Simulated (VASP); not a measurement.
Consider the following.

```xyz
2
Lattice="0.0000 2.9515 2.9515 2.9515 0.0000 2.9515 2.9515 2.9515 0.0000" Properties=species:S:1:pos:R:3 pbc="T T T"
In     0.0000     0.0000     0.0000
P      1.4758     1.4758     1.4758
```

Method: r2SCAN meta-GGA, VASP's PBE PAW potentials (set 64) (plane waves; VASP). Run with 480 eV cut-off, 8×8×8 Γ-centred mesh, Gaussian smearing of 0.050 eV, potentials In_d P.

Unless said otherwise, spin-orbit coupling is left out, though it shifts the bands of the heavy elements here.

Each row applies one change to this cell, which was relaxed at other settings and keeps the small stress of the first row; at a fixed cut-off the stress holds a Pulay part, so it need not integrate to ΔE exactly. In the shear rows the atoms keep their fractional coordinates and aren't relaxed, which makes the crystal look stiffer against shear than it is with relaxed atoms. Stress is in GPa, positive when the cell is compressed; gaps are those on the k-mesh, and 0.00 means metallic.

```
change                                    ΔE (meV/atom)   σxx   σyy   σzz  largest shear component, with its sign (GPa)  gap (eV)
----------------------------------------  -------------  ----  ----  ----  --------------------------------------------  --------
none                                                0.0  0.05  0.05  0.05                                          0.00      1.04
isotropic strain of +1.0 %                            …     …     …     …                                             …         …
uniaxial strain of -1.5 % along x                   2.0  1.53  0.88  0.88                                          0.00      1.08
biaxial strain of +1.5 % in the xz plane              …     …     …     …                                             …         …
uniaxial strain of -0.5 % along y                   0.3  0.31  0.54  0.31                                          0.00      1.06
shear strain γ_xz = -1.0 %                          0.6  0.06  0.06  0.06                                          0.70      1.03
shear strain γ_xy = +1.5 %                          1.3  0.08  0.08  0.07                                         -1.04      1.02
```

Question: What belongs in the gaps?

Answer: 
- biaxial strain of +1.5 % in the xz plane, ΔE (meV/atom): 4.9
- biaxial strain of +1.5 % in the xz plane, σxx: -2.07
- biaxial strain of +1.5 % in the xz plane, σyy: -1.41
- biaxial strain of +1.5 % in the xz plane, σzz: -2.07
- biaxial strain of +1.5 % in the xz plane, largest shear component, with its sign (GPa): 0.00
- biaxial strain of +1.5 % in the xz plane, gap (eV): 0.82
- isotropic strain of +1.0 %, ΔE (meV/atom): 4.4
- isotropic strain of +1.0 %, σxx: -1.85
- isotropic strain of +1.0 %, σyy: -1.85
- isotropic strain of +1.0 %, σzz: -1.85
- isotropic strain of +1.0 %, largest shear component, with its sign (GPa): 0.00
- isotropic strain of +1.0 %, gap (eV): 0.87

Failed runs are left out, and for metals the shear rows, which the mesh's noise covers.

The compound is InP in the zinc blende structure.
